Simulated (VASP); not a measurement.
# AlNi3 with r2SCAN + rVV10: from relaxation to properties, part 12 of 13

Aim: relax AlNi3, then compute properties on the relaxed cell. The start is a computed cell from the Materials Project.

VASP 6.6.1, plane waves and PAW; the level of theory is named at each step.

Still holding for the runs below: The magnetic order is the only one that the search above brought to convergence with its moments; longer or canted patterns were not tried. The k-mesh is coarse for a metal.

So far, moment of the cell, from the last line of the log (μB): step 2 (magnetic order: ferromagnetic) 0.855; step 9 (density, ELF and potential (r2SCAN + rVV10)) 0.854; step 11 (density of states (r2SCAN + rVV10)) 0.895; step 12 (field gradients at the nuclei (r2SCAN + rVV10)) 0.853; step 13 (volume scan with r2SCAN + rVV10) 0.834.

## Step 14: Volume scan with r2SCAN + rVV10 (run 2)

Level of this step: r2SCAN with rVV10, spin-polarised from a ferromagnetic start; plane waves and PAW (Al, Ni) (VASP).

Input file INCAR:

```
SYSTEM = AlNi3
PREC = Accurate
ENCUT = 400
EDIFF = 1E-06
NELM = 100
ISMEAR = 1
SIGMA = 0.2
LREAL = .FALSE.
ALGO = Normal
METAGGA = R2SCAN
LUSE_VDW = .TRUE.
IVDW_NL = 2
BPARAM = 11.95
CPARAM = 0.0093
LASPH = .TRUE.
NBANDS = 25
ISPIN = 2
MAGMOM = -0.02 0.323 0.323 0.323
LMAXMIX = 4
LORBIT = 11
LWAVE = .FALSE.
LCHARG = .FALSE.
KPAR = 8
ISIF = 2
```

Input file POSCAR:

```
AlNi3
1.0
    3.4678131019      0.0000000000      0.0000000000
    0.0000000000      3.4678131019      0.0000000000
    0.0000000000      0.0000000000      3.4678131019
Al Ni
1 3
Direct
    0.0000000000      0.0000000000      0.0000000000
    0.0000000000      0.5000000000      0.5000000000
    0.5000000000      0.0000000000      0.5000000000
    0.5000000000      0.5000000000      0.0000000000
```

Input file KPOINTS:

```
Automatic mesh
0
Gamma
6 6 6
0 0 0
```

Potentials, in the order of the species: Al and Ni (PBE family, release 64).

Command:

```bash
mpirun -np 8 vasp_std
```

The log of the run:

```text
[... set-up lines as in an earlier step ...]
 entering main loop
       N       E                     dE             d eps       ncg     rms          rms(c)
Total rVV10 correction in eV:      0.8331956    38.8319069
Total rVV10 correction in eV:      0.8331956    38.8319069
Total rVV10 correction in eV:      0.8331956    38.8319069
Total rVV10 correction in eV:      0.8331956    38.8319069
Total rVV10 correction in eV:      0.8331956    38.8319069
Total rVV10 correction in eV:      0.8331956    38.8319069
Total rVV10 correction in eV:      0.8331956    38.8319069
Total rVV10 correction in eV:      0.8331956    38.8319069
DAV:   1     0.151968108895E+03    0.15197E+03   -0.12099E+04  2040   0.146E+03
DAV:   2    -0.422662006239E+02   -0.19423E+03   -0.18102E+03  2000   0.297E+02
DAV:   3    -0.515407907070E+02   -0.92746E+01   -0.89011E+01  2320   0.881E+01
DAV:   4    -0.516857717271E+02   -0.14498E+00   -0.14486E+00  2438   0.991E+00
DAV:   5    -0.516909049496E+02   -0.51332E-02   -0.51329E-02  2478   0.170E+00    0.214E+01
Total rVV10 correction in eV:      0.7579530    38.8319071
Total rVV10 correction in eV:      0.7579530    38.8319071
Total rVV10 correction in eV:      0.7579530    38.8319071
Total rVV10 correction in eV:      0.7579530    38.8319071
Total rVV10 correction in eV:      0.7579530    38.8319071
Total rVV10 correction in eV:      0.7579530    38.8319071
Total rVV10 correction in eV:      0.7579530    38.8319071
Total rVV10 correction in eV:      0.7579530    38.8319071
DAV:   6    -0.483594111671E+02    0.33315E+01   -0.45017E+01  2234   0.124E+02    0.209E+01
Total rVV10 correction in eV:      0.7912081    38.8319079
Total rVV10 correction in eV:      0.7912081    38.8319079
Total rVV10 correction in eV:      0.7912081    38.8319079
Total rVV10 correction in eV:      0.7912081    38.8319079
Total rVV10 correction in eV:      0.7912081    38.8319079
Total rVV10 correction in eV:      0.7912081    38.8319079
Total rVV10 correction in eV:      0.7912081    38.8319079
Total rVV10 correction in eV:      0.7912081    38.8319079
DAV:   7    -0.433895319679E+02    0.49699E+01   -0.12588E+01  2336   0.616E+01    0.340E+00
Total rVV10 correction in eV:      0.7868154    38.8319074
Total rVV10 correction in eV:      0.7868154    38.8319074
Total rVV10 correction in eV:      0.7868154    38.8319074
Total rVV10 correction in eV:      0.7868154    38.8319074
Total rVV10 correction in eV:      0.7868154    38.8319074
Total rVV10 correction in eV:      0.7868154    38.8319074
Total rVV10 correction in eV:      0.7868154    38.8319074
Total rVV10 correction in eV:      0.7868154    38.8319074
DAV:   8    -0.434474074785E+02   -0.57876E-01   -0.32002E-01  2289   0.518E+00    0.216E+00
Total rVV10 correction in eV:      0.7814409    38.8319074
Total rVV10 correction in eV:      0.7814409    38.8319074
Total rVV10 correction in eV:      0.7814409    38.8319074
Total rVV10 correction in eV:      0.7814409    38.8319074
Total rVV10 correction in eV:      0.7814409    38.8319074
Total rVV10 correction in eV:      0.7814409    38.8319074
Total rVV10 correction in eV:      0.7814409    38.8319074
Total rVV10 correction in eV:      0.7814409    38.8319074
DAV:   9    -0.434456907525E+02    0.17167E-02   -0.53319E-02  2742   0.432E+00    0.812E-01
Total rVV10 correction in eV:      0.7801544    38.8319074
Total rVV10 correction in eV:      0.7801544    38.8319074
Total rVV10 correction in eV:      0.7801544    38.8319074
Total rVV10 correction in eV:      0.7801544    38.8319074
Total rVV10 correction in eV:      0.7801544    38.8319074
Total rVV10 correction in eV:      0.7801544    38.8319074
Total rVV10 correction in eV:      0.7801544    38.8319074
Total rVV10 correction in eV:      0.7801544    38.8319074
DAV:  10    -0.434473416407E+02   -0.16509E-02   -0.13559E-02  2382   0.134E+00    0.365E-01
Total rVV10 correction in eV:      0.7798771    38.8319074
Total rVV10 correction in eV:      0.7798771    38.8319074
Total rVV10 correction in eV:      0.7798771    38.8319074
Total rVV10 correction in eV:      0.7798771    38.8319074
Total rVV10 correction in eV:      0.7798771    38.8319074
Total rVV10 correction in eV:      0.7798771    38.8319074
Total rVV10 correction in eV:      0.7798771    38.8319074
Total rVV10 correction in eV:      0.7798771    38.8319074
DAV:  11    -0.434477067994E+02   -0.36516E-03   -0.11021E-03  2358   0.416E-01    0.203E-01
Total rVV10 correction in eV:      0.7795168    38.8319074
Total rVV10 correction in eV:      0.7795168    38.8319074
Total rVV10 correction in eV:      0.7795168    38.8319074
Total rVV10 correction in eV:      0.7795168    38.8319074
Total rVV10 correction in eV:      0.7795168    38.8319074
Total rVV10 correction in eV:      0.7795168    38.8319074
Total rVV10 correction in eV:      0.7795168    38.8319074
Total rVV10 correction in eV:      0.7795168    38.8319074
DAV:  12    -0.434477381000E+02   -0.31301E-04   -0.32734E-04  2463   0.287E-01    0.733E-02
Total rVV10 correction in eV:      0.7796818    38.8319074
Total rVV10 correction in eV:      0.7796818    38.8319074
Total rVV10 correction in eV:      0.7796818    38.8319074
Total rVV10 correction in eV:      0.7796818    38.8319074
Total rVV10 correction in eV:      0.7796818    38.8319074
Total rVV10 correction in eV:      0.7796818    38.8319074
Total rVV10 correction in eV:      0.7796818    38.8319074
Total rVV10 correction in eV:      0.7796818    38.8319074
DAV:  13    -0.434477215694E+02    0.16531E-04   -0.10954E-04  2294   0.168E-01    0.134E-02
Total rVV10 correction in eV:      0.7796950    38.8319074
Total rVV10 correction in eV:      0.7796950    38.8319074
Total rVV10 correction in eV:      0.7796950    38.8319074
Total rVV10 correction in eV:      0.7796950    38.8319074
Total rVV10 correction in eV:      0.7796950    38.8319074
Total rVV10 correction in eV:      0.7796950    38.8319074
Total rVV10 correction in eV:      0.7796950    38.8319074
Total rVV10 correction in eV:      0.7796950    38.8319074
DAV:  14    -0.434477200744E+02    0.14951E-05   -0.56267E-06  2241   0.267E-02    0.571E-03
Total rVV10 correction in eV:      0.7797052    38.8319074
Total rVV10 correction in eV:      0.7797052    38.8319074
Total rVV10 correction in eV:      0.7797052    38.8319074
Total rVV10 correction in eV:      0.7797052    38.8319074
Total rVV10 correction in eV:      0.7797052    38.8319074
Total rVV10 correction in eV:      0.7797052    38.8319074
Total rVV10 correction in eV:      0.7797052    38.8319074
Total rVV10 correction in eV:      0.7797052    38.8319074
DAV:  15    -0.434477194091E+02    0.66525E-06   -0.50062E-07  1054   0.104E-02
Total rVV10 correction in eV:      0.7797069    38.8319074
Total rVV10 correction in eV:      0.7797069    38.8319074
Total rVV10 correction in eV:      0.7797069    38.8319074
Total rVV10 correction in eV:      0.7797069    38.8319074
Total rVV10 correction in eV:      0.7797069    38.8319074
Total rVV10 correction in eV:      0.7797069    38.8319074
Total rVV10 correction in eV:      0.7797069    38.8319074
Total rVV10 correction in eV:      0.7797069    38.8319074
Total rVV10 correction in eV:      0.7797062    38.8319074
Total rVV10 correction in eV:      0.7797062    38.8319074
Total rVV10 correction in eV:      0.7797062    38.8319074
Total rVV10 correction in eV:      0.7797062    38.8319074
Total rVV10 correction in eV:      0.7797062    38.8319074
Total rVV10 correction in eV:      0.7797062    38.8319074
Total rVV10 correction in eV:      0.7797062    38.8319074
Total rVV10 correction in eV:      0.7797062    38.8319074
   1 F= -.43447719E+02 E0= -.43450095E+02  d E =0.712751E-02  mag=     0.8413
```

Elapsed: 47 s, on 8 MPI ranks of Intel Xeon Platinum 8259CL at 2.50GHz (Skylake/Cascade Lake), shared host; peak memory 1.9 GiB.

Parts of OUTCAR (step 14):

```text
   ENCUT  =  400.0 eV  29.40 Ry    5.42 a.u.   5.66  5.66  5.66*2*pi/ulx,y,z

   NELECT =      33.0000    total number of electrons

 E-fermi :  10.4654

 spin component 1
 k-point     1 :       0.0000    0.0000    0.0000
  band No.  band energies     occupation
    ...
     12       9.6119      1.00000
     13       9.9798      1.00159
     14      10.1143      1.01621
     15      10.1143      1.01621
     16      10.1143      1.01621
     17      11.3748     -0.00000
     18      11.3748     -0.00000
     19      11.3748     -0.00000
     20      17.5769      0.00000
     21      17.5769      0.00000
    ...

 k-point     2 :       0.1667    0.0000    0.0000
  band No.  band energies     occupation
    ...
     13       9.5544      1.00000
     14       9.6128      1.00000
     15       9.8447      1.00005
     16      10.1146      1.01627
     17      10.1852      1.03175
     18      12.3995     -0.00000
     19      12.3995     -0.00000
     20      17.5143      0.00000
     21      18.3495      0.00000
     22      20.2353      0.00000
    ...

  Total        2.4117832      2.4117832      2.4117832     -0.0000000      0.0000000      0.0000000
  in kB       92.6577620     92.6577620     92.6577620     -0.0000000      0.0000000      0.0000000
  external PRESSURE =      92.6577620 kB  Pullay stress =       0.0000000 kB

 POSITION                                       TOTAL-FORCE (eV/Angst)
 -----------------------------------------------------------------------------------
      0.00000      0.00000      0.00000         0.000000      0.000000      0.000000
      0.00000      1.73391      1.73391         0.000000      0.000000      0.000000
      1.73391      0.00000      1.73391         0.000000      0.000000      0.000000
      1.73391      1.73391      0.00000         0.000000      0.000000      0.000000
 -----------------------------------------------------------------------------------
    total drift:                                0.000000     -0.000000     -0.000000

  FREE ENERGIE OF THE ION-ELECTRON SYSTEM (eV)
  ---------------------------------------------------
  free  energy   TOTEN  =       -43.4477194091 eV

  energy  without entropy=      -43.4548469158  energy(sigma->0) =      -43.45009524

 magnetization (x)
# of ion       s       p       d       tot
------------------------------------------
    1       -0.003  -0.016   0.000  -0.019
    2       -0.008  -0.029   0.351   0.314
    3       -0.008  -0.029   0.351   0.314
    4       -0.008  -0.029   0.351   0.314
--------------------------------------------------
tot         -0.026  -0.104   1.053   0.923

[... 4 parts as in an earlier step ...]

[... 17 further parts left out ...]
```

This step gave:

| Quantity | Value |
| --- | --- |
| SCF cycles | 15 |
| free energy (TOTEN) | -43.45 eV |
| energy at zero smearing | -43.45 eV |
| Fermi energy | 10.47 eV |
| pressure | 9.266 GPa |
| moment of the cell, from the last line of the log | 0.8413 μB |

The pressure falls from 14.85 to 9.27 GPa.

The run ends at a pressure of 9.27 GPa.

## Step 15: Volume scan with r2SCAN + rVV10 (run 3)

INCAR is that of step 14.

Input file POSCAR:

```
AlNi3
1.0
    3.4917298101      0.0000000000      0.0000000000
    0.0000000000      3.4917298101      0.0000000000
    0.0000000000      0.0000000000      3.4917298101
Al Ni
1 3
Direct
    0.0000000000      0.0000000000      0.0000000000
    0.0000000000      0.5000000000      0.5000000000
    0.5000000000      0.0000000000      0.5000000000
    0.5000000000      0.5000000000      0.0000000000
```

KPOINTS is that of step 14.

Command:

```bash
mpirun -np 8 vasp_std
```

The log of the run:

```text
[... set-up lines as in an earlier step ...]
 entering main loop
       N       E                     dE             d eps       ncg     rms          rms(c)
Total rVV10 correction in eV:      0.8408414    38.8319069
Total rVV10 correction in eV:      0.8408414    38.8319069
Total rVV10 correction in eV:      0.8408414    38.8319069
Total rVV10 correction in eV:      0.8408414    38.8319069
Total rVV10 correction in eV:      0.8408414    38.8319069
Total rVV10 correction in eV:      0.8408414    38.8319069
Total rVV10 correction in eV:      0.8408414    38.8319069
Total rVV10 correction in eV:      0.8408414    38.8319069
DAV:   1     0.142671232296E+03    0.14267E+03   -0.12374E+04  2072   0.146E+03
DAV:   2    -0.431656259249E+02   -0.18584E+03   -0.17323E+03  2001   0.288E+02
DAV:   3    -0.516167100045E+02   -0.84511E+01   -0.81143E+01  2370   0.839E+01
DAV:   4    -0.517494035073E+02   -0.13269E+00   -0.13261E+00  2417   0.939E+00
DAV:   5    -0.517542444139E+02   -0.48409E-02   -0.48407E-02  2525   0.163E+00    0.211E+01
Total rVV10 correction in eV:      0.7654834    38.8319109
[...]
Total rVV10 correction in eV:      0.7879765    38.8319114
Total rVV10 correction in eV:      0.7879765    38.8319114
Total rVV10 correction in eV:      0.7879765    38.8319114
Total rVV10 correction in eV:      0.7879765    38.8319114
DAV:  15    -0.434886934548E+02    0.75344E-06   -0.61755E-07  1071   0.117E-02
Total rVV10 correction in eV:      0.7879779    38.8319114
Total rVV10 correction in eV:      0.7879779    38.8319114
Total rVV10 correction in eV:      0.7879779    38.8319114
Total rVV10 correction in eV:      0.7879779    38.8319114
Total rVV10 correction in eV:      0.7879779    38.8319114
Total rVV10 correction in eV:      0.7879779    38.8319114
Total rVV10 correction in eV:      0.7879779    38.8319114
Total rVV10 correction in eV:      0.7879779    38.8319114
Total rVV10 correction in eV:      0.7879776    38.8319114
Total rVV10 correction in eV:      0.7879776    38.8319114
Total rVV10 correction in eV:      0.7879776    38.8319114
Total rVV10 correction in eV:      0.7879776    38.8319114
Total rVV10 correction in eV:      0.7879776    38.8319114
Total rVV10 correction in eV:      0.7879776    38.8319114
Total rVV10 correction in eV:      0.7879776    38.8319114
Total rVV10 correction in eV:      0.7879776    38.8319114
   1 F= -.43488693E+02 E0= -.43491124E+02  d E =0.729165E-02  mag=     0.8478
```

The job ended after 50 s (8 MPI ranks; peak memory 1.9 GiB; 6.5 min of CPU time).

OUTCAR, selected parts (step 15):

```text
  Total        1.1641208      1.1641208      1.1641208     -0.0000000      0.0000000     -0.0000000
  in kB       43.8113614     43.8113614     43.8113614     -0.0000000      0.0000000     -0.0000000
  external PRESSURE =      43.8113614 kB  Pullay stress =       0.0000000 kB

 POSITION                                       TOTAL-FORCE (eV/Angst)
 -----------------------------------------------------------------------------------
      0.00000      0.00000      0.00000         0.000000      0.000000      0.000000
      0.00000      1.74586      1.74586         0.000000      0.000000      0.000000
      1.74586      0.00000      1.74586         0.000000      0.000000      0.000000
      1.74586      1.74586      0.00000         0.000000      0.000000      0.000000
 -----------------------------------------------------------------------------------
    total drift:                                0.000000     -0.000000     -0.000000

  FREE ENERGIE OF THE ION-ELECTRON SYSTEM (eV)
  ---------------------------------------------------
  free  energy   TOTEN  =       -43.4886934548 eV

  energy  without entropy=      -43.4959851035  energy(sigma->0) =      -43.49112400

 magnetization (x)
# of ion       s       p       d       tot
------------------------------------------
    1       -0.003  -0.016   0.000  -0.019
    2       -0.008  -0.029   0.356   0.319
    3       -0.008  -0.029   0.356   0.319
    4       -0.008  -0.029   0.356   0.319
--------------------------------------------------
tot         -0.027  -0.104   1.068   0.937

[... 1 part as in an earlier step ...]

[... 2 further parts left out ...]
[key lines of the parts left out:]
E-fermi :  10.1738
```

The pressure falls from 9.27 to 4.38 GPa.

The run ends at a pressure of 4.38 GPa.

## Step 16: Volume scan with r2SCAN + rVV10 (run 4)

INCAR is that of step 15.

Input file POSCAR:

```
AlNi3
1.0
    3.5153232948      0.0000000000      0.0000000000
    0.0000000000      3.5153232948      0.0000000000
    0.0000000000      0.0000000000      3.5153232948
Al Ni
1 3
Direct
    0.0000000000      0.0000000000      0.0000000000
    0.0000000000      0.5000000000      0.5000000000
    0.5000000000      0.0000000000      0.5000000000
    0.5000000000      0.5000000000      0.0000000000
```

KPOINTS is that of step 15.

Command:

```bash
mpirun -np 8 vasp_std
```

The log of the run:

```text
[... set-up lines as in an earlier step ...]
 entering main loop
       N       E                     dE             d eps       ncg     rms          rms(c)
Total rVV10 correction in eV:      0.8482919    38.8319069
Total rVV10 correction in eV:      0.8482919    38.8319069
Total rVV10 correction in eV:      0.8482919    38.8319069
Total rVV10 correction in eV:      0.8482919    38.8319069
Total rVV10 correction in eV:      0.8482919    38.8319069
Total rVV10 correction in eV:      0.8482919    38.8319069
Total rVV10 correction in eV:      0.8482919    38.8319069
Total rVV10 correction in eV:      0.8482919    38.8319069
[... 5 cycles as in an earlier step ...]
Total rVV10 correction in eV:      0.7728381    38.8319126
Total rVV10 correction in eV:      0.7728381    38.8319126
Total rVV10 correction in eV:      0.7728381    38.8319126
Total rVV10 correction in eV:      0.7728381    38.8319126
Total rVV10 correction in eV:      0.7728381    38.8319126
Total rVV10 correction in eV:      0.7728381    38.8319126
Total rVV10 correction in eV:      0.7728381    38.8319126
[...]
Total rVV10 correction in eV:      0.7960154    38.8319130
Total rVV10 correction in eV:      0.7960154    38.8319130
Total rVV10 correction in eV:      0.7960154    38.8319130
Total rVV10 correction in eV:      0.7960154    38.8319130
DAV:  15    -0.435042568216E+02    0.44257E-06   -0.73194E-07  1141   0.127E-02
Total rVV10 correction in eV:      0.7960180    38.8319130
Total rVV10 correction in eV:      0.7960180    38.8319130
Total rVV10 correction in eV:      0.7960180    38.8319130
Total rVV10 correction in eV:      0.7960180    38.8319130
Total rVV10 correction in eV:      0.7960180    38.8319130
Total rVV10 correction in eV:      0.7960180    38.8319130
Total rVV10 correction in eV:      0.7960180    38.8319130
Total rVV10 correction in eV:      0.7960180    38.8319130
Total rVV10 correction in eV:      0.7960169    38.8319130
Total rVV10 correction in eV:      0.7960169    38.8319130
Total rVV10 correction in eV:      0.7960169    38.8319130
Total rVV10 correction in eV:      0.7960169    38.8319130
Total rVV10 correction in eV:      0.7960169    38.8319130
Total rVV10 correction in eV:      0.7960169    38.8319130
Total rVV10 correction in eV:      0.7960169    38.8319130
Total rVV10 correction in eV:      0.7960169    38.8319130
   1 F= -.43504257E+02 E0= -.43506749E+02  d E =0.747599E-02  mag=     0.8535
```

Elapsed: 45 s, on 8 MPI ranks; peak memory 1.9 GiB; 5.8 min of CPU time.

Parts of OUTCAR (step 16):

```text
  Total        0.0017894      0.0017894      0.0017894      0.0000000      0.0000000     -0.0000000
  in kB        0.0659973      0.0659973      0.0659973      0.0000000      0.0000000     -0.0000000
  external PRESSURE =       0.0659973 kB  Pullay stress =       0.0000000 kB

  FREE ENERGIE OF THE ION-ELECTRON SYSTEM (eV)
  ---------------------------------------------------
  free  energy   TOTEN  =       -43.5042568216 eV

  energy  without entropy=      -43.5117328114  energy(sigma->0) =      -43.50674882

[... 4 parts as in an earlier step ...]

[... 1 further part left out ...]
[key lines of the parts left out:]
E-fermi :   9.8944
```

The pressure falls from 4.38 to 0.01 GPa.

The run ends at a pressure of 0.01 GPa.

(Part 12 of 13 ends here.)

[Lines on the potential files, build, host, timing and source positions are cut from VASP's logs without a mark.]

[Logs are printed without paths, hosts, clocks, repeated set-up lines and the standing remarks that a program may print on its own settings, such as how far it seeks lower states.]

[Hosts, paths, dates, database ids (printed as entryN), source tags and the programs' standing remarks are cut or masked in the printed files.]

[A measured line is paired with the nearest computed mode of its activity, which favours agreement.]

[In band tables of VASP the shares of atoms and orbitals are scaled to a sum of 1 inside the atoms' spheres.]
